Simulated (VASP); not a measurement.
Level of theory: optB86b-vdW, VASP's PBE PAW potentials (set 64) (plane waves; VASP).

VASP input:

File KPOINTS:
```
Regular mesh
0
G
  8 8 8
0 0 0
```

File POSCAR:
```
GdN
1.0
  0.0000000000   2.4900000000   2.4900000000
  2.4900000000   0.0000000000   2.4900000000
  2.4900000000   2.4900000000   0.0000000000
Gd N
1 1
direct
  0.0000000000   0.0000000000   0.0000000000
  0.5000000000   0.5000000000   0.5000000000
```

INCAR:
```
LASPH = T
NELM = 100   # most electronic steps
PARAM2 = 1.0
EDIFF = 1E-6   # SCF stop (eV)
NSW = 60   # most ionic steps
ENCUT = 520   # plane-wave cut-off (eV)
EDIFFG = -0.01
LCHARG = F
IBRION = 2   # conjugate gradients
SYSTEM = GdN
SIGMA = 0.05   # width (eV)
LUSE_VDW = T
LWAVE = F
ALGO = Normal
AGGAC = 0.0
GGA = MK
PARAM1 = 0.1234
ISMEAR = 0
ISIF = 3
PREC = Accurate
LREAL = F   # projection in real space or not
LMAXMIX = 6   # l cut-off of mixed one-centre charges
```

POTCAR, in this order: Gd_3 N (PBE.64 set). Program: vasp_std.

The resulting files:

### OUTCAR
```
 ion  position               nearest neighbor table
   1  0.000  0.000  0.000-   2 2.49   2 2.49   2 2.49   2 2.49   2 2.49   2 2.49
   2  0.500  0.500  0.500-   1 2.49   1 2.49   1 2.49   1 2.49   1 2.49   1 2.49
  LATTYP: Found a face centered cubic cell.
 ALAT       =     4.9800000000
 Subroutine PRICEL returns:
 Original cell was already a primitive cell.
 Subroutine GETGRP returns: Found 48 space group operations
The static configuration has the point symmetry O_h .
The dynamic configuration has the point symmetry O_h .
 Subroutine INISYM returns: Found 48 space group operations
 Subroutine IBZKPT returns following result:
 Found     29 irreducible k-points:

 Following reciprocal coordinates:
            Coordinates               Weight
  0.000000  0.000000  0.000000      1.000000
  0.125000  0.000000  0.000000      8.000000
  0.250000  0.000000  0.000000      8.000000
  0.375000  0.000000  0.000000      8.000000
  0.500000  0.000000  0.000000      4.000000
  0.125000  0.125000  0.000000      6.000000
  0.250000  0.125000  0.000000     24.000000
  0.375000  0.125000  0.000000     24.000000
  0.500000  0.125000  0.000000     24.000000
...
```

**OSZICAR**
```
       N       E                     dE             d eps       ncg     rms          rms(c)
DAV:   1     0.471502007660E+02    0.47150E+02   -0.70379E+03   638   0.118E+03
DAV:   2    -0.118311800358E+02   -0.58981E+02   -0.55717E+02   837   0.236E+02
DAV:   3    -0.149681126424E+02   -0.31369E+01   -0.30033E+01   864   0.426E+01
DAV:   4    -0.150053217862E+02   -0.37209E-01   -0.37159E-01   773   0.421E+00
DAV:   5    -0.150060385945E+02   -0.71681E-03   -0.71643E-03   842   0.468E-01    0.268E+01
DAV:   6    -0.128795072370E+02    0.21265E+01   -0.19407E+01   734   0.264E+01    0.247E+01
DAV:   7    -0.126780374672E+02    0.20147E+00   -0.15187E+00   733   0.803E+00    0.170E+01
DAV:   8    -0.126783898926E+02   -0.35243E-03   -0.13017E-01   692   0.386E+00    0.587E+00
DAV:   9    -0.126738433976E+02    0.45465E-02   -0.98142E-03   773   0.948E-01    0.452E-01
DAV:  10    -0.126741001592E+02   -0.25676E-03   -0.47643E-04   814   0.204E-01    0.299E-01
DAV:  11    -0.126740900004E+02    0.10159E-04   -0.46771E-05   815   0.636E-02    0.182E-02
DAV:  12    -0.126740911919E+02   -0.11915E-05   -0.45873E-06   769   0.224E-02    0.317E-03
DAV:  13    -0.126740912244E+02   -0.32585E-07   -0.36616E-07   460   0.528E-03
   1 F= -.12674091E+02 E0= -.12673934E+02  d E =-.126741E+02
       N       E                     dE             d eps       ncg     rms          rms(c)
DAV:   1    -0.127388026747E+02   -0.64711E-01   -0.15391E+00   638   0.115E+01    0.298E+00
DAV:   2    -0.126880852503E+02    0.50717E-01   -0.22225E-01   725   0.332E+00    0.108E+00
DAV:   3    -0.126762461835E+02    0.11839E-01   -0.31392E-02   783   0.141E+00    0.101E+00
DAV:   4    -0.126718488670E+02    0.43973E-02   -0.16847E-02   722   0.119E+00    0.340E-01
DAV:   5    -0.126718176861E+02    0.31181E-04   -0.63841E-04   822   0.240E-01    0.291E-02
DAV:   6    -0.126718058488E+02    0.11837E-04   -0.50637E-05   767   0.581E-02    0.118E-02
DAV:   7    -0.126718061565E+02   -0.30772E-06   -0.53296E-06   834   0.223E-02
   2 F= -.12671806E+02 E0= -.12671741E+02  d E =0.228507E-02
       N       E                     dE             d eps       ncg     rms          rms(c)
DAV:   1    -0.126989347166E+02   -0.27129E-01   -0.46428E-01   644   0.630E+00    0.166E+00
DAV:   2    -0.126838983510E+02    0.15036E-01   -0.77644E-02   728   0.192E+00    0.599E-01
DAV:   3    -0.126798710102E+02    0.40273E-02   -0.12894E-02   775   0.815E-01    0.583E-01
DAV:   4    -0.126783913514E+02    0.14797E-02   -0.55639E-03   719   0.690E-01    0.204E-01
DAV:   5    -0.126783694737E+02    0.21878E-04   -0.34689E-04   825   0.162E-01    0.281E-02
DAV:   6    -0.126783596219E+02    0.98518E-05   -0.39076E-05   774   0.588E-02    0.690E-03
DAV:   7    -0.126783598389E+02   -0.21703E-06   -0.28067E-06   727   0.162E-02
   3 F= -.12678360E+02 E0= -.12678236E+02  d E =-.426861E-02
```

**OUTCAR**
```
------------------------ aborting loop because EDIFF is reached ----------------------------------------
  FORCE on cell =-STRESS in cart. coord.  units (eV):
  Direction    XX          YY          ZZ          XY          YZ          ZX
  --------------------------------------------------------------------------------------
  Total       -0.0004235     -0.0004235     -0.0004235     -0.0000000      0.0000000     -0.0000000
  in kB       -0.0223417     -0.0223417     -0.0223417     -0.0000000      0.0000000     -0.0000000
  external PRESSURE =      -0.0223417 kB  Pullay stress =       0.0000000 kB
  volume of cell :       30.37
      direct lattice vectors                 reciprocal lattice vectors
    -0.000000000  2.476265697  2.476265697    -0.201916943  0.201916943  0.201916943
     2.476265697  0.000000000  2.476265697     0.201916943 -0.201916943  0.201916943
     2.476265697  2.476265697  0.000000000     0.201916943  0.201916943 -0.201916943
 POSITION                                       TOTAL-FORCE (eV/Angst)
 -----------------------------------------------------------------------------------
      0.00000      0.00000      0.00000         0.000000     -0.000000     -0.000000
      2.47627      2.47627      2.47627        -0.000000      0.000000      0.000000
 -----------------------------------------------------------------------------------
    total drift:                                0.000000      0.000000      0.000000
  FREE ENERGIE OF THE ION-ELECTRON SYSTEM (eV)
  ---------------------------------------------------
  free  energy   TOTEN  =       -12.6783598389 eV

  energy  without entropy=      -12.6781116275  energy(sigma->0) =      -12.67823573

 reached required accuracy - stopping structural energy minimisation
```
(Selected blocks of OUTCAR.)

File CONTCAR:
```
GdN
   1.00000000000000
    -0.0000000000000000    2.4762656972598958    2.4762656972598958
     2.4762656972598958    0.0000000000000000    2.4762656972598958
     2.4762656972598958    2.4762656972598958    0.0000000000000000
  Gd              N
     1     1
Direct
     0.0000000000000000    0.0000000000000000    0.0000000000000000
     0.5000000000000000    0.5000000000000000    0.5000000000000000
```

OUTCAR:
```
 val. band max:        3.9349688099   @ k =   0.5000   0.5000   0.0000

 cond. band min:       3.9885006390   @ k =   0.0000   0.0000   0.0000


 Fermi energy:         3.9617347978

 k-point     1 :       0.0000    0.0000    0.0000
  band No.  band energies     occupation
      1     -15.7117      2.00000
      2     -15.7117      2.00000
      3     -15.7117      2.00000
      4      -8.8618      2.00000
      5       3.9885      0.44902
      6       3.9885      0.44902
      7       3.9885      0.44901
      8       6.9926      0.00000
      9       6.9926      0.00000
     10       6.9926      0.00000
     11       7.8573      0.00000

 k-point     2 :       0.1250    0.0000    0.0000
  band No.  band energies     occupation
      1     -15.9471      2.00000
      2     -15.7268      2.00000
      3     -15.7268      2.00000
      4      -8.5517      2.00000
      5       3.0567      2.00000
      6       3.4602      2.00000
      7       3.4602      2.00000
      8       7.1143      0.00000
      9       7.3931      0.00000
     10       7.3931      0.00000
     11       8.7655      0.00000

 k-point     3 :       0.2500    0.0000    0.0000
  band No.  band energies     occupation
      1     -16.4518      2.00000
      2     -15.7630      2.00000
      3     -15.7630      2.00000
      4      -7.8507      2.00000
      5       1.5234      2.00000
      6       2.5475      2.00000
      7       2.5475      2.00000
      8       7.5825      0.00000
      9       8.4317      0.00000
     10       8.4317      0.00000
     11      10.3999      0.00000

 k-point     4 :       0.3750    0.0000    0.0000
  band No.  band energies     occupation
      1     -16.8922      2.00000
      2     -15.7987      2.00000
      3     -15.7987      2.00000
      4      -7.1794      2.00000
      5       0.3305      2.00000
      6       1.8721      2.00000
      7       1.8721      2.00000
      8       8.6303      0.00000
      9       9.7683      0.00000
...
```

The 4f electrons are frozen in the core of the lanthanide potential, so 4f levels, which can set the real gap, and their magnetism are missing.

The compound is GdN in the rock salt structure. This run relaxes it, without spin polarisation. The result is a metal: bands 5 to 7 are partly filled at Γ, so the printed "val. band max" and "cond. band min" are only the levels next to the Fermi energy on this mesh, not the edges of a gap. Symmetry was kept, so distortions that lower it aren't found.
